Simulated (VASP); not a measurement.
```yaml
crystal:
  lattice:
    - [0.00000, 2.84580, 2.84580]
    - [2.84580, 0.00000, 2.84580]
    - [2.84580, 2.84580, 0.00000]
  atoms:
    - { symbol: Ca, position: [0.00000, 0.00000, 0.00000] }
```

The base run (VASP): PBE GGA, plane waves, VASP's PBE PAW potentials (set 64). Settings: 400 eV cut-off, 10×10×10 Γ-centred mesh, first-order Methfessel-Paxton smearing of 0.10 eV, potentials Ca_sv.

One setting is varied; ΔE counts from the most expensive setting. The base run took about 20 core-seconds. Costs are core time on shared hosts, one run each; read them as rough ratios.

Pressures at a finite cut-off, here 400 eV, hold a Pulay part, which wasn't tested here.

```json
[
 {"setting": "KGAMMA = .FALSE., KSPACING = 0.8, KPOINTS file removed", "cost over the base run": "about 1/2", "electronic steps": "11", "ΔE (meV/atom)": "36.1", "pressure (GPa)": "-1.27"},
 {"setting": "KGAMMA = .TRUE., KSPACING = 0.4, KPOINTS file removed", "cost over the base run": "within a factor of 2", "electronic steps": "10", "ΔE (meV/atom)": "8.3", "pressure (GPa)": "-1.52"},
 {"setting": "KGAMMA = .TRUE., KSPACING = 0.3, KPOINTS file removed", "cost over the base run": "within a factor of 2", "electronic steps": "12", "ΔE (meV/atom)": "-10.2", "pressure (GPa)": "-1.28"},
 {"setting": "KGAMMA = .FALSE., KSPACING = 0.35, KPOINTS file removed", "cost over the base run": "within a factor of 2", "electronic steps": "10", "ΔE (meV/atom)": "-0.1", "pressure (GPa)": "-1.32"},
 {"setting": "base run", "cost over the base run": "reference", "electronic steps": "10", "ΔE (meV/atom)": "-3.4", "pressure (GPa)": "-1.36"},
 {"setting": "KGAMMA = .TRUE., KSPACING = 0.16, KPOINTS file removed", "cost over the base run": "within a factor of 2", "electronic steps": "10", "ΔE (meV/atom)": "0.0", "pressure (GPa)": "-1.33"}
]
```

Left out are runs that failed, have no time on record or changed the cell.

The compound is Ca in the fcc structure. The cell was not relaxed at this level.
